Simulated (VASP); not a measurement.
# Al2O3 (Corundum): NMR shieldings, part 2 of 5

Aim: NMR shielding tensors and field gradients of Al2O3 (Corundum). The cell has space group R-3c. The start is a cell from a database of measured crystal structures.

VASP 6.6.1, plane waves and PAW; the level of theory is named at each step.

So far. Step 2 (Ground state): The cell has a gap of 6.21 eV on this mesh and a pressure of +7.2 GPa, which holds the misfit of the given cell and coordinates with this functional, and any error of cutoff, mesh and data sets.

**3. Shielding tensors**

This step: chemical shifts by linear response (GIPAW), PBE; plane waves and PAW (Al, O) (VASP 6.6.1).

LCHIMAG computes the induced currents by linear response. It needs tightly converged orbitals and a cutoff well above the default; LEFG adds the field gradients at no cost.

INCAR

```
SYSTEM = Al2O3
PREC = Accurate
ENCUT = 560
EDIFF = 1E-09
NELM = 100
ISMEAR = 0
SIGMA = 0.01
LREAL = .FALSE.
ALGO = Normal
GGA = PE
NBANDS = 34
LWAVE = .FALSE.
LCHARG = .FALSE.
KPAR = 4
LCHIMAG = .TRUE.
LEFG = .TRUE.
DQ = 0.001
ICHIBARE = 1
LNMR_SYM_RED = .TRUE.
```

POSCAR

```
Al2O3
1.0
    2.3802500000      1.3742379782      4.3318666667
   -2.3802500000      1.3742379782      4.3318666667
    0.0000000000     -2.7484759565      4.3318666667
Al O
4 6
Direct
    0.3521600000      0.3521600000      0.3521600000
    0.1478400000      0.1478400000      0.1478400000
    0.6478400000      0.6478400000      0.6478400000
    0.8521600000      0.8521600000      0.8521600000
    0.5566800000      0.9433200000      0.2500000000
    0.2500000000      0.5566800000      0.9433200000
    0.9433200000      0.2500000000      0.5566800000
    0.4433200000      0.0566800000      0.7500000000
    0.7500000000      0.4433200000      0.0566800000
    0.0566800000      0.7500000000      0.4433200000
```

KPOINTS

```
Automatic mesh
0
Gamma
4 4 4
0 0 0
```

PAW data sets: Al and O (PBE family, release 64).

Started as:

```bash
mpirun -np 4 vasp_std
```

What it wrote:

```text
[... set-up lines as in an earlier step ...]
 entering main loop
       N       E                     dE             d eps       ncg     rms          rms(c)
DAV:   1     0.244571060991E+03    0.24457E+03   -0.26703E+04   884   0.144E+03
DAV:   2    -0.691179041758E+02   -0.31369E+03   -0.30230E+03  1138   0.299E+02
DAV:   3    -0.827057188803E+02   -0.13588E+02   -0.13532E+02  1132   0.639E+01
DAV:   4    -0.828155745657E+02   -0.10986E+00   -0.10981E+00  1080   0.658E+00
DAV:   5    -0.828168719493E+02   -0.12974E-02   -0.12971E-02  1118   0.721E-01    0.176E+01
DAV:   6    -0.746866324655E+02    0.81302E+01   -0.29492E+01  1066   0.293E+01    0.599E+00
DAV:   7    -0.747353242295E+02   -0.48692E-01   -0.96346E-01  1098   0.476E+00    0.329E+00
DAV:   8    -0.747543734857E+02   -0.19049E-01   -0.89083E-02  1020   0.232E+00    0.698E-01
DAV:   9    -0.747580803561E+02   -0.37069E-02   -0.23932E-02  1134   0.849E-01    0.315E-01
DAV:  10    -0.747586858590E+02   -0.60550E-03   -0.76610E-04  1016   0.170E-01    0.705E-02
DAV:  11    -0.747586497955E+02    0.36064E-04   -0.35603E-04  1108   0.108E-01    0.222E-02
DAV:  12    -0.747586524449E+02   -0.26493E-05   -0.19645E-05  1056   0.270E-02    0.554E-03
DAV:  13    -0.747586519796E+02    0.46524E-06   -0.32015E-06  1118   0.100E-02    0.118E-03
DAV:  14    -0.747586518744E+02    0.10520E-06   -0.17388E-07   984   0.255E-03    0.554E-04
DAV:  15    -0.747586519476E+02   -0.73163E-07   -0.50146E-09  1126   0.475E-04    0.299E-04
DAV:  16    -0.747586519817E+02   -0.34142E-07   -0.33046E-10   722   0.127E-04    0.983E-05
DAV:  17    -0.747586519827E+02   -0.94678E-09   -0.98085E-10   598   0.172E-04
ion   1
     0.0000000    -0.0000000    -0.0000000    -0.3446992    -0.0000000     0.0000000
     0.0000349    -0.0000000    -0.0000000    -0.3446992    -0.0000000     0.0000000
     0.0000480    -0.0000000    -0.0000000    -0.3446992    -0.0000000     0.0000000
     0.0000661    -0.0000000    -0.0000000    -0.3446992    -0.0000000     0.0000000
     0.0000910    -0.0000000    -0.0000000    -0.3446992    -0.0000000     0.0000000

     0.0000000    -0.0000000    -0.0000000    -4.8970998    -0.0000000     0.0000000
     0.0000349    -0.0000000    -0.0000000    -4.8970933    -0.0000000     0.0000000
     0.0000480    -0.0000000    -0.0000000    -4.8970892    -0.0000000     0.0000000
     0.0000661    -0.0000000    -0.0000000    -4.8970824    -0.0000000     0.0000000
     0.0000910    -0.0000000    -0.0000000    -4.8970711    -0.0000000     0.0000000

ion   2
     0.0000000     0.0000000    -0.0000000    -0.3446992    -0.0000000     0.0000000
     0.0000349     0.0000000    -0.0000000    -0.3446992    -0.0000000     0.0000000
     0.0000480     0.0000000    -0.0000000    -0.3446992    -0.0000000     0.0000000
     0.0000661     0.0000000    -0.0000000    -0.3446992    -0.0000000     0.0000000
     0.0000910     0.0000000    -0.0000000    -0.3446992    -0.0000000     0.0000000

     0.0000000     0.0000000    -0.0000000    -4.8970998    -0.0000000     0.0000000
     0.0000349     0.0000000    -0.0000000    -4.8970933    -0.0000000     0.0000000
     0.0000480     0.0000000    -0.0000000    -4.8970892    -0.0000000     0.0000000
     0.0000661     0.0000000    -0.0000000    -4.8970824    -0.0000000     0.0000000
     0.0000910     0.0000000    -0.0000000    -4.8970711    -0.0000000     0.0000000

ion   3
     0.0000000    -0.0000000    -0.0000000    -0.3446992    -0.0000000     0.0000000
     0.0000349    -0.0000000    -0.0000000    -0.3446992    -0.0000000     0.0000000
     0.0000480    -0.0000000    -0.0000000    -0.3446992    -0.0000000     0.0000000
     0.0000661    -0.0000000    -0.0000000    -0.3446992    -0.0000000     0.0000000
     0.0000910    -0.0000000    -0.0000000    -0.3446992    -0.0000000     0.0000000

     0.0000000    -0.0000000    -0.0000000    -4.8970998    -0.0000000     0.0000000
     0.0000349    -0.0000000    -0.0000000    -4.8970933    -0.0000000     0.0000000
     0.0000480    -0.0000000    -0.0000000    -4.8970892    -0.0000000     0.0000000
     0.0000661    -0.0000000    -0.0000000    -4.8970824    -0.0000000     0.0000000
     0.0000910    -0.0000000    -0.0000000    -4.8970711    -0.0000000     0.0000000

ion   4
     0.0000000     0.0000000    -0.0000000    -0.3446992     0.0000000     0.0000000
     0.0000349     0.0000000    -0.0000000    -0.3446992     0.0000000     0.0000000
     0.0000480     0.0000000    -0.0000000    -0.3446992     0.0000000     0.0000000
     0.0000661     0.0000000    -0.0000000    -0.3446992     0.0000000     0.0000000
     0.0000910     0.0000000    -0.0000000    -0.3446992     0.0000000     0.0000000

     0.0000000     0.0000000    -0.0000000    -4.8970998     0.0000000     0.0000000
     0.0000349     0.0000000    -0.0000000    -4.8970933     0.0000000     0.0000000
     0.0000480     0.0000000    -0.0000000    -4.8970892     0.0000000     0.0000000
     0.0000661     0.0000000    -0.0000000    -4.8970824     0.0000000     0.0000000
     0.0000910     0.0000000    -0.0000000    -4.8970711     0.0000000     0.0000000

ion   5
     0.0000000    -0.0000000     8.0587577     0.6006703     0.0000000    -2.1582947
     0.0000293    -0.0000000     8.0587576     0.6006703     0.0000000    -2.1582947
     0.0000403    -0.0000000     8.0587575     0.6006703     0.0000000    -2.1582947
     0.0000555    -0.0000000     8.0587574     0.6006703     0.0000000    -2.1582946
     0.0000765    -0.0000000     8.0587572     0.6006703     0.0000000    -2.1582946

     0.0000000    -0.0000000    27.6243519     2.2679655     0.0000000    -6.8168238
     0.0000293    -0.0000000    27.6243445     2.2679649     0.0000000    -6.8168220
     0.0000403    -0.0000000    27.6243395     2.2679645     0.0000000    -6.8168209
     0.0000555    -0.0000000    27.6243310     2.2679637     0.0000000    -6.8168188
     0.0000765    -0.0000000    27.6243168     2.2679625     0.0000000    -6.8168155

ion   6
     0.0000000     1.8691380    -4.0293788     0.6006703    -6.9790889     1.0791473
     0.0000293     1.8691380    -4.0293788     0.6006703    -6.9790888     1.0791473
     0.0000403     1.8691380    -4.0293788     0.6006703    -6.9790888     1.0791473
     0.0000555     1.8691380    -4.0293787     0.6006703    -6.9790887     1.0791473
     0.0000765     1.8691379    -4.0293786     0.6006703    -6.9790885     1.0791473

     0.0000000     5.9035426   -13.8121760     2.2679655   -23.9233905     3.4084119
     0.0000293     5.9035411   -13.8121722     2.2679649   -23.9233841     3.4084110
     0.0000403     5.9035400   -13.8121698     2.2679645   -23.9233798     3.4084104
     0.0000555     5.9035383   -13.8121655     2.2679637   -23.9233724     3.4084094
[...]
N       E                     dE             d eps       ncg     rms
RMM:   1    -0.159406695671E+03   -0.15941E+03   -0.22140E+02  2812   0.543E+01
RMM:   2    -0.163009445863E+03   -0.36028E+01   -0.66223E+00  3134   0.805E+00
RMM:   3    -0.163209095695E+03   -0.19965E+00   -0.16164E-01  3143   0.131E+00
RMM:   4    -0.163215864529E+03   -0.67688E-02   -0.13223E-02  3147   0.300E-01
RMM:   5    -0.163216462587E+03   -0.59806E-03   -0.70251E-04  3153   0.694E-02
RMM:   6    -0.163216498206E+03   -0.35618E-04   -0.73512E-05  3161   0.185E-02
RMM:   7    -0.163216502238E+03   -0.40323E-05   -0.49080E-06  3131   0.478E-03
RMM:   8    -0.163216502507E+03   -0.26955E-06   -0.56040E-07  2591   0.137E-03
RMM:   9    -0.163216502542E+03   -0.34664E-07   -0.43297E-08  2096   0.395E-04
RMM:  10    -0.163216502545E+03   -0.25860E-08   -0.60713E-09  1856   0.142E-04
RMM:  11    -0.163216502545E+03   -0.25454E-09   -0.28255E-10  1556   0.674E-05
BDIR= 3  IDIR= 1  IQ=  0
DAV:   1    -0.213394669371E+02   -0.21339E+02   -0.43360E-11  1032   0.429E-05
DAV:   2    -0.213394669371E+02   -0.24460E-10   -0.89776E-12   996   0.126E-05
       N       E                     dE             d eps       ncg     rms
RMM:   1    -0.159402779034E+03   -0.15940E+03   -0.22136E+02  2811   0.543E+01
RMM:   2    -0.163008415688E+03   -0.36056E+01   -0.66485E+00  3135   0.805E+00
RMM:   3    -0.163206165252E+03   -0.19775E+00   -0.16009E-01  3143   0.131E+00
RMM:   4    -0.163212783077E+03   -0.66178E-02   -0.12689E-02  3146   0.298E-01
RMM:   5    -0.163213379517E+03   -0.59644E-03   -0.70528E-04  3145   0.695E-02
RMM:   6    -0.163213415332E+03   -0.35814E-04   -0.74092E-05  3148   0.186E-02
RMM:   7    -0.163213419363E+03   -0.40312E-05   -0.48874E-06  3117   0.478E-03
RMM:   8    -0.163213419631E+03   -0.26767E-06   -0.55720E-07  2579   0.136E-03
RMM:   9    -0.163213419665E+03   -0.34363E-07   -0.42725E-08  2083   0.393E-04
RMM:  10    -0.163213419667E+03   -0.25515E-08   -0.59809E-09  1839   0.142E-04
RMM:  11    -0.163213419668E+03   -0.25182E-09   -0.27982E-10  1535   0.673E-05
BDIR= 3  IDIR= 1  IQ=  1
DAV:   1    -0.213383234170E+02   -0.21338E+02   -0.40440E-02  1804   0.100E+00
DAV:   2    -0.213385186031E+02   -0.19519E-03   -0.19519E-03  2064   0.232E-01
DAV:   3    -0.213385195846E+02   -0.98149E-06   -0.98138E-06  1964   0.177E-02
DAV:   4    -0.213385196003E+02   -0.15793E-07   -0.15927E-07  2038   0.243E-03
DAV:   5    -0.213385196006E+02   -0.29924E-09   -0.37557E-09  1830   0.372E-04
       N       E                     dE             d eps       ncg     rms
RMM:   1    -0.159397872075E+03   -0.15940E+03   -0.22131E+02  2812   0.543E+01
RMM:   2    -0.163016852794E+03   -0.36190E+01   -0.67792E+00  3136   0.806E+00
RMM:   3    -0.163202465591E+03   -0.18561E+00   -0.15332E-01  3143   0.129E+00
RMM:   4    -0.163208727916E+03   -0.62623E-02   -0.11597E-02  3146   0.294E-01
RMM:   5    -0.163209266712E+03   -0.53880E-03   -0.67278E-04  3153   0.685E-02
RMM:   6    -0.163209300786E+03   -0.34074E-04   -0.68239E-05  3162   0.183E-02
RMM:   7    -0.163209304498E+03   -0.37116E-05   -0.47313E-06  3131   0.472E-03
RMM:   8    -0.163209304757E+03   -0.25921E-06   -0.52946E-07  2593   0.135E-03
RMM:   9    -0.163209304790E+03   -0.32701E-07   -0.41985E-08  2096   0.390E-04
RMM:  10    -0.163209304792E+03   -0.24434E-08   -0.52570E-09  1856   0.140E-04
RMM:  11    -0.163209304793E+03   -0.29527E-09   -0.33805E-10  1560   0.686E-05
BDIR= 3  IDIR= 2  IQ= -1
DAV:   1    -0.213406354546E+02   -0.21341E+02   -0.40442E-02  1810   0.100E+00
DAV:   2    -0.213408306936E+02   -0.19524E-03   -0.19524E-03  2056   0.232E-01
DAV:   3    -0.213408316834E+02   -0.98979E-06   -0.98975E-06  1950   0.176E-02
DAV:   4    -0.213408316995E+02   -0.16098E-07   -0.16142E-07  2054   0.244E-03
DAV:   5    -0.213408316999E+02   -0.39000E-09   -0.38263E-09  1796   0.372E-04
       N       E                     dE             d eps       ncg     rms
RMM:   1    -0.159389217388E+03   -0.15939E+03   -0.22133E+02  2810   0.543E+01
RMM:   2    -0.162986126183E+03   -0.35969E+01   -0.66467E+00  3112   0.805E+00
RMM:   3    -0.163185740465E+03   -0.19961E+00   -0.16295E-01  3126   0.131E+00
RMM:   4    -0.163192464552E+03   -0.67241E-02   -0.12649E-02  3134   0.298E-01
RMM:   5    -0.163193080040E+03   -0.61549E-03   -0.73763E-04  3143   0.703E-02
RMM:   6    -0.163193118048E+03   -0.38009E-04   -0.78491E-05  3155   0.188E-02
RMM:   7    -0.163193122244E+03   -0.41962E-05   -0.51281E-06  3129   0.483E-03
RMM:   8    -0.163193122528E+03   -0.28366E-06   -0.58088E-07  2584   0.137E-03
RMM:   9    -0.163193122564E+03   -0.35815E-07   -0.45823E-08  2081   0.396E-04
RMM:  10    -0.163193122567E+03   -0.27141E-08   -0.57684E-09  1828   0.143E-04
RMM:  11    -0.163193122567E+03   -0.32247E-09   -0.41257E-10  1549   0.696E-05
BDIR= 3  IDIR= 2  IQ=  0
DAV:   1    -0.213394669370E+02   -0.21339E+02   -0.43260E-11  1032   0.429E-05
DAV:   2    -0.213394669370E+02   -0.46541E-12   -0.78591E-12   996   0.126E-05
       N       E                     dE             d eps       ncg     rms
RMM:   1    -0.159408500085E+03   -0.15941E+03   -0.22141E+02  2808   0.543E+01
RMM:   2    -0.163006685462E+03   -0.35982E+01   -0.66443E+00  3112   0.805E+00
RMM:   3    -0.163206058494E+03   -0.19937E+00   -0.16268E-01  3126   0.131E+00
RMM:   4    -0.163212764048E+03   -0.67056E-02   -0.12615E-02  3133   0.298E-01
RMM:   5    -0.163213377387E+03   -0.61334E-03   -0.73446E-04  3137   0.702E-02
RMM:   6    -0.163213415177E+03   -0.37791E-04   -0.78060E-05  3142   0.188E-02
RMM:   7    -0.163213419350E+03   -0.41729E-05   -0.50909E-06  3118   0.481E-03
RMM:   8    -0.163213419631E+03   -0.28115E-06   -0.57623E-07  2570   0.137E-03
RMM:   9    -0.163213419667E+03   -0.35502E-07   -0.45285E-08  2071   0.395E-04
RMM:  10    -0.163213419670E+03   -0.26782E-08   -0.57119E-09  1814   0.142E-04
RMM:  11    -0.163213419670E+03   -0.31613E-09   -0.40224E-10  1526   0.694E-05
BDIR= 3  IDIR= 2  IQ=  1
DAV:   1    -0.213379080635E+02   -0.21338E+02   -0.40437E-02  1810   0.100E+00
DAV:   2    -0.213381032034E+02   -0.19514E-03   -0.19514E-03  2064   0.232E-01
DAV:   3    -0.213381041941E+02   -0.99071E-06   -0.99075E-06  1934   0.176E-02
DAV:   4    -0.213381042103E+02   -0.16224E-07   -0.16143E-07  2062   0.244E-03
DAV:   5    -0.213381042106E+02   -0.31443E-09   -0.38080E-09  1798   0.372E-04
       N       E                     dE             d eps       ncg     rms
RMM:   1    -0.159426895410E+03   -0.15943E+03   -0.22150E+02  2806   0.543E+01
RMM:   2    -0.163026230391E+03   -0.35993E+01   -0.66412E+00  3112   0.806E+00
RMM:   3    -0.163225357275E+03   -0.19913E+00   -0.16242E-01  3126   0.131E+00
RMM:   4    -0.163232045469E+03   -0.66882E-02   -0.12583E-02  3133   0.297E-01
RMM:   5    -0.163232656878E+03   -0.61141E-03   -0.73159E-04  3145   0.701E-02
RMM:   6    -0.163232694474E+03   -0.37596E-04   -0.77675E-05  3155   0.187E-02
RMM:   7    -0.163232698627E+03   -0.41528E-05   -0.50580E-06  3132   0.480E-03
RMM:   8    -0.163232698906E+03   -0.27893E-06   -0.57217E-07  2582   0.136E-03
RMM:   9    -0.163232698941E+03   -0.35228E-07   -0.44800E-08  2083   0.393E-04
RMM:  10    -0.163232698944E+03   -0.26460E-08   -0.56638E-09  1826   0.142E-04
RMM:  11    -0.163232698944E+03   -0.31045E-09   -0.39320E-10  1544   0.692E-05
       N       E                     dE             d eps       ncg     rms
RLQ:   1    -0.205640853325E+01   -0.20564E+01   -0.31337E+00  2382   0.611E+00
RLQ:   2    -0.212827228753E+01   -0.71864E-01   -0.10931E-01  3052   0.107E+00
RLQ:   3    -0.213110216911E+01   -0.28299E-02   -0.33291E-03  3077   0.159E-01
RLQ:   4    -0.213120717841E+01   -0.10501E-03   -0.17048E-04  3115   0.320E-02
RLQ:   5    -0.213121471686E+01   -0.75385E-05   -0.11079E-05  2866   0.720E-03
RLQ:   6    -0.213121516964E+01   -0.45277E-06   -0.92444E-07  2647   0.178E-03
RLQ:   7    -0.213121521976E+01   -0.50124E-07   -0.66660E-08  2216   0.464E-04
RLQ:   8    -0.213121522281E+01   -0.30514E-08   -0.69282E-09  1857   0.145E-04
RLQ:   9    -0.213121522318E+01   -0.36727E-09   -0.44462E-10  1530   0.665E-05
```

It took 5.8 min on 4 MPI ranks of Intel Xeon 6975P-C (Granite Rapids), shared host; peak memory 2 GiB; 23 min of CPU time.

(Part 2 of 5 ends here.)

[Lines on the potential files, build, host, timing and source positions are cut from VASP's logs without a mark.]

[Logs are printed without paths, hosts, clocks, repeated set-up lines and the standing remarks that a program may print on its own settings, such as how far it seeks lower states.]

[Hosts, paths, dates, database ids (printed as entryN), source tags and the programs' standing remarks are cut or masked in the printed files.]
